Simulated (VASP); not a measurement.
Input:

```
CELL_PARAMETERS angstrom
      0.00000     2.23929     2.23929
      2.23929     0.00000     2.23929
      2.23929     2.23929     0.00000
ATOMIC_POSITIONS crystal
  Ta 0.95534 0.04466 0.95534
  C  0.50000 0.50000 0.50000
```

Method: PBE GGA, VASP's PBE PAW potentials (set 64) (plane waves; VASP 6.6.1). Settings: 600 eV cut-off, 14×14×14 Γ-centred mesh, first-order Methfessel-Paxton smearing of 0.10 eV, potentials Ta_pv C.

Unless said otherwise, spin-orbit coupling is left out, though it shifts the bands of the heavy elements here.

Q: Predict the energy per atom (σ→0), pressure, largest force, band gap (on the k-mesh) with the smallest direct gap where there is one.

A: 
The band gap (on the k-mesh) is none (metal, semimetal or under 0.01 eV) and the energy per atom (σ→0) is -1059.2 kJ/mol of atoms. The pressure comes out as 5.90 GPa. The largest force is 2.602 eV/Å.

The absolute energy has meaning only against runs of the same code, potentials and settings.

The compound is TaC in the rock salt structure. This cell was strained or had an atom moved on purpose. The electron count is odd and the run is not spin-polarised, which forces a metal.
